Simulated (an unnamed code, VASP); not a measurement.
# GeSe2 in two plane-wave programs, part 2 of 2

Wanted: the spread between two codes on one cell, functional and k mesh. The cell is taken from a series of runs on this material, whose earlier steps may have relaxed, scaled, displaced or heated it; both programs get it as it stands.

VASP 6.6.1 and the unnamed code.

So far: The starting structure; VASP: zone-centre phonons, PBE.

## 3. The unnamed code: zone-centre phonons, PBE

Level of this step: the unnamed code beside VASP: Kohn-Sham DFT, plane waves, PBE (unnamed code).

The unnamed code runs on its PAW soft_1 files.

The same cell, functional, mesh and smearing now go to the unnamed code, which takes its cutoff from its data sets.

Contents of input.yaml:

```yaml
crystal:
  lattice:
    - [3.5341328992, 0.0, 0.0]
    - [-1.7670664496, 3.1830748259, 0.0]
    - [0.0, 0.0, 30.46]
  atoms:
    - { symbol: Ge, position: [0.3333171166, 0.6666342333, 0.3282994091] }
    - { symbol: Se, position: [0.666674775, 0.33334955, 0.3833006299] }
    - { symbol: Se, position: [0.666674775, 0.33334955, 0.2732981883] }
  periodic: [true, true, false]
kpoints:
  mp_grid: { grid: [15, 15, 1] }
hamiltonian:
  xc: pbe
  pseudopotentials: { kind: paw, paw: { folder: soft_1 } }
scf:
  occupations: { method: methfessel_paxton, width: 0.2 }
output:
  eigenvalues: true
phonons:
  method: dfpt
```

On the command line:

```bash
$ dft run input.yaml --threads 4 --pin off --max-ram 16384MiB --backend cpu --events-out ev --progress --plain --runs-dir out
```

Numbers of over 12 decimals in the logs are rounded to 6 here.

Output:

```text
Warning: crystal.symmetry: narrowed to the stabiliser of the run's FFT grids — unitary ops 4 → 2. A phonons.method: dfpt run fills in the rows of the dynamical matrix that it does not solve by its symmetry operations, which is exact only for operations that map its FFT grids onto themselves: filled in by any other, the frequencies could depend on the order in which like atoms are typed, or, by more than the grids' own error, on where the crystal sits among the grids' points. Excluded: 2 operations. The run can therefore solve more perturbations, solve them on more k-points, or both, and cost more. [rest of the remark cut]
Engine: dft, aarch64-unknown-linux-gnu
Pseudopotentials: kind: paw
Pseudopotential: Ge, paw, valence charge 14, recommended cutoff 420 eV (normal), soft_1/Ge.paw
Pseudopotential: Se, paw, valence charge 16, recommended cutoff 420 eV (normal), soft_1/Se.paw
Functional definition: PBE
  parameter kappa = 0.804
  parameter beta = 0.066725
  exchange = pbe_x(kappa = kappa, mu = beta*pi^2/3)
  correlation = pbe_c(beta = beta)
Crystal: 3 atoms, lattice volume = 342.657 Å³
Basis set: ecut = 420 eV, 6631 PW (Γ), exchange–correlation on 60×60×432 points (8 copies of the dense FFT grid, shifted against one another)
Bands: 28, of which v1, the nominal top of the filled ones, is band 23 counted from 1 (22 counted from 0)
Symmetry: 4 space group operations
k-points: 64 of 225 (irreducible under 2 space group operations, time reversal used)
Non-local potential: Ge, projectors of the file, l = 0: 2, l = 1: 2, l = 2: 3, l = 3: 1
Non-local potential: Se, projectors of the file, l = 0: 2, l = 1: 2, l = 2: 3, l = 3: 1
PAW form: soft (Blöchl's): semilocal exchange-correlation on the pseudo side does not see the compensation charge
PAW one-centre angular grid: Ge, 590 points (default); XC on 64 Gauss nodes
PAW one-centre angular grid: Se, 590 points (default); XC on 64 Gauss nodes
Initial density: superposition of atomic densities (neutral atoms: chi_scale 0, normalization atom)
Initial wavefunctions: pseudopotential atomic-orbital guess
Functional: x = pbe(κ = 0.804, μ = 0.219515), c = pbe(β = 0.066725)
iter 1 solved again at ethr=1.39e-3 eV; its pass at ethr=3.10e-3 eV (dr2=6.38e-1 eV) is discarded
SCF iter   1: F=—  HF=-15232.792766 eV  |F-HF|=—  |Δ(HF+E_count)|=         —  Δρ=1.30e-2  dr2=6.41e-1  ethr=1.39e-3  ⟨swp⟩=1.4  Hψ=12640  notcnv=0
preconditioner: auto → LDOS  [metal: Δε(μ)=0.048 eV  Ē_g=9.579 eV  σ=0.200 eV  W_gap=0.20  n_scr=18 (ndim 8)  ℏωp=8.0 eV  f_vac=0.764  D(μ)=1.57/eV (n_scr^D=8)  β→1.0]
SCF iter   2: F=—  HF=-15232.654610 eV  |F-HF|=—  |Δ(HF+E_count)|=   1.38e-1  S|Δr|=    0.00e0  Δρ=3.73e-3  dr2=4.80e-2  ethr=1.39e-3  ⟨swp⟩=3.2  Hψ=3304  notcnv=0
SCF iter   3: F=—  HF=-15232.646405 eV  |F-HF|=—  |Δ(HF+E_count)|=   8.21e-3  S|Δr|=    0.00e0  Δρ=1.10e-3  dr2=7.00e-3  ethr=1.04e-4  ⟨swp⟩=3.3  Hψ=4649  notcnv=0  defer=13
SCF iter   4: F=—  HF=-15232.642517 eV  |F-HF|=—  |Δ(HF+E_count)|=   3.89e-3  S|Δr|=    0.00e0  Δρ=2.68e-4  dr2=2.81e-4  ethr=1.52e-5  ⟨swp⟩=3.5  Hψ=4077  notcnv=0  defer=13
SCF iter   5: F=—  HF=-15232.642444 eV  |F-HF|=—  |Δ(HF+E_count)|=   7.35e-5  S|Δr|=    0.00e0  Δρ=7.42e-5  dr2=3.35e-5  ethr=6.11e-7  ⟨swp⟩=2.5  Hψ=2751  notcnv=0  defer=13
SCF iter   6: F=—  HF=-15232.642444 eV  |F-HF|=—  |Δ(HF+E_count)|=   1.18e-7  S|Δr|=    0.00e0  Δρ=2.67e-5  dr2=4.75e-6  ethr=7.29e-8  ⟨swp⟩=3.0  Hψ=2986  notcnv=0  defer=13
SCF iter   7: F=—  HF=-15232.642444 eV  |F-HF|=—  |Δ(HF+E_count)|=   6.08e-7  S|Δr|=    0.00e0  Δρ=6.84e-6  dr2=1.82e-7  ethr=1.03e-8  ⟨swp⟩=2.5  Hψ=2488  notcnv=0  defer=13
SCF iter   8: F=—  HF=-15232.642440 eV  |F-HF|=—  |Δ(HF+E_count)|=   4.40e-6  S|Δr|=    0.00e0  Δρ=2.15e-6  dr2=3.90e-8  ethr=3.96e-10  ⟨swp⟩=3.0  Hψ=3863  notcnv=0  defer=13
SCF iter   9: F=—  HF=-15232.642440 eV  |F-HF|=—  |Δ(HF+E_count)|=   6.85e-9  S|Δr|=    0.00e0  Δρ=4.23e-7  dr2=5.64e-10  ethr=8.48e-11  ⟨swp⟩=3.0  Hψ=3633  notcnv=0  defer=13
SCF iter  10: F=—  HF=-15232.642440 eV  |F-HF|=—  |Δ(HF+E_count)|=   4.15e-9  S|Δr|=    0.00e0  Δρ=1.01e-7  dr2=3.18e-11  ethr=1.23e-12  ⟨swp⟩=3.0  Hψ=3782  notcnv=0  defer=13
SCF iter  11: F=-15232.642440 eV  HF=-15232.642440 eV  |F-HF|=4.37e-11  |Δ(HF+E_count)|=  5.49e-10  S|Δr|=    0.00e0  Δρ=1.87e-8  dr2=1.40e-12  ethr=1.00e-12  ⟨swp⟩=13.2  Hψ=10925  notcnv=0
SCF 1 converged in 11 iterations: F = -15232.642440 eV  dr2 = 1.40e-12
  greatest PAW one-centre occupation: 1.000 electrons in one spin orbital (limit 2), on the Se atom at site 1 (counted from 0), in its partial waves of l = 2
DFPT response loops at Γ: preconditioner auto → none (partly filled bands, converged f_vac=0.766); β = 0.50; Broyden in place of MSR1
SCF converged after 11 iterations
Stability not checked: this state was not tested for a lower state beside it, because cold or Methfessel-Paxton smearing, or corrected tetrahedra, fill the levels in a way that the test cannot read (fill_not_monotonic; see scf.lower_state_search)
Free energy (F): -15232.642440 eV
Harris-Foulkes:  -15232.642440 eV  (|F-HF|=4.37e-11)
Internal energy: -15232.649651 eV  (E = F + TS)
E sigma→0 (E₀):  -15232.644243 eV
Entropy (-TS):   0.007211 eV (2.404 meV/atom)
Fermi energy:    -5.699360 eV
--- Per-component energies (eV) ---
  E_band       = -1545.046802
  E_kinetic    = 310.381119
  E_local      = -108106.429549  (includes V_loc(G=0)·N_el)
  E_nonlocal   = -490.607321
  E_hartree    = 53826.395914
  E_xc         = -239.531631
  E_vxc        = -242.709425  (∫ρ·V_xc dr)
  E_paw        = -6273.797597  (= ΣΔE_a)
  E_vpaw       = -668.472784  (= ΣTr[D̂ρ^β])
  E_aug_tail   = -0.000712  (compensation charges beyond the density's cutoff)
  E_ewald      = 45740.940126
  E_smearing   = 0.007211  (= −TS)
  E_closure    = 0.000000  (closes the sum)
  Σ components = -15232.642440   (vs F -15232.642440, Δ=0.00e0)
--- Band table (eV; the first three rows and the last of 64) ---
  k-point 0: bands = [... 19 lower, -6.3893, -6.1584, -5.3499, -5.2655, -5.1304, -2.0822, -1.8132 (-1.8132°), -1.7082, ... 1 higher]
  k-point 1: bands = [... 19 lower, -6.9966, -6.2521, -5.6866, -5.1759, -4.8204, -2.2073, -1.6064 (-1.6064°), -1.5285, ... 1 higher]
  k-point 2: bands = [... 19 lower, -7.6354, -6.4929, -6.3800, -5.2997, -4.4275, -2.4042, -1.3606 (-1.3606°), -1.0028, ... 1 higher]
  k-point 63: bands = [... 19 lower, -9.5719, -9.1972, -7.2320, -6.1558, -5.2122, -2.6539, -1.2224, -0.7138, ... 1 higher]
  ° read free of the cell's end (the report's vacuum.weakly_bound_levels)
--- Phonons (Γ-DFPT): 9 representative perturbations + reference, on 64 of 225 k-points (Σ response iterations 34) ---
  ASR residual: 6.093e-5 → 0.000e0 eV/Å²; symmetrization residual: 1.496e-5 eV/Å²
  The last average, over the group as it would stand without the narrowing to the FFT grids, took up to 9.414e-6 eV/Å² of the zone centre's force constants
  ASR residual per site (eV/Å²): 2.77e-5 2.43e-5 6.09e-5
  Γ frequencies (cm⁻¹): -103.73 -99.60 0.00 0.00 0.00 114.37 127.02 171.11 185.66
  non-analytic LO–TO correction: not included (Born effective charges unavailable; polar crystals: no LO–TO splitting at Γ)
```

It took 2.8 min on 4 threads of Arm Neoverse V1, shared host; peak memory 2.3 GiB.

In the SCF lines HF is the Harris–Foulkes energy and dr2 the Hartree energy of the density residual, in eV; the loop may stop once dr2 is under the threshold and the program's other checks hold. Hψ counts applications of the Hamiltonian.

## 4. Comparison

Known differences besides the potentials themselves: the unnamed code cuts the interaction across the vacuum, VASP repeats the sheet without a dipole correction; the data sets hold 46 valence electrons in the unnamed code (on its PAW soft_1 files) and 26 in VASP; the cutoff is 420 eV in the unnamed code and 500 eV in VASP. Total energies have different zeros and are not compared.

The two programs side by side:

| quantity | unnamed code | VASP | difference |
| --- | --- | --- | --- |
| optical mode 1 (imaginary, printed as negative) (cm⁻¹) | -103.7 | -103.9 | +0.2 |
| optical mode 2 (imaginary, printed as negative) (cm⁻¹) | -99.6 | -99.8 | +0.2 |
| optical mode 3 (cm⁻¹) | 114.4 | 114.6 | -0.19 % |
| optical mode 4 (cm⁻¹) | 127.0 | 126.9 | +0.07 % |
| optical mode 5 (cm⁻¹) | 171.1 | 171.0 | +0.06 % |
| optical mode 6 (cm⁻¹) | 185.7 | 186.1 | -0.22 % |

Modes are paired by rising frequency, not by their patterns, so a pair may set unlike modes beside each other; they are those without the splitting of longitudinal modes. Where the cell holds vacuum, a pressure given here is an average over it and none of the material.

## 5. What came out

```
r.m.s. difference of the optical zone-centre modes, each program's sorted by frequency (zone-centre phonons, PBE) : 0.22 cm⁻¹
```

**Reading.** The r.m.s. difference of the optical zone-centre modes, each program's sorted by frequency is 0.22 cm⁻¹ (zone-centre phonons, PBE). The data sets hold unlike numbers of valence electrons (46 in the unnamed code and 26 in VASP), so part of the differences may come from the potentials. Such differences can come from data sets, numerical settings and the points named under the comparisons, not from the functional's error against experiment.

[Lines on the potential files, build, host, timing and source positions are cut from VASP's logs without a mark.]

[Logs are printed without paths, hosts, clocks, repeated set-up lines and the standing remarks that a program may print on its own settings, such as how far it seeks lower states.]

[Hosts, paths, dates, database ids (printed as entryN), source tags and the programs' standing remarks are cut or masked in the printed files.]

[VASP runs that did not converge can be left out without a line of their own.]
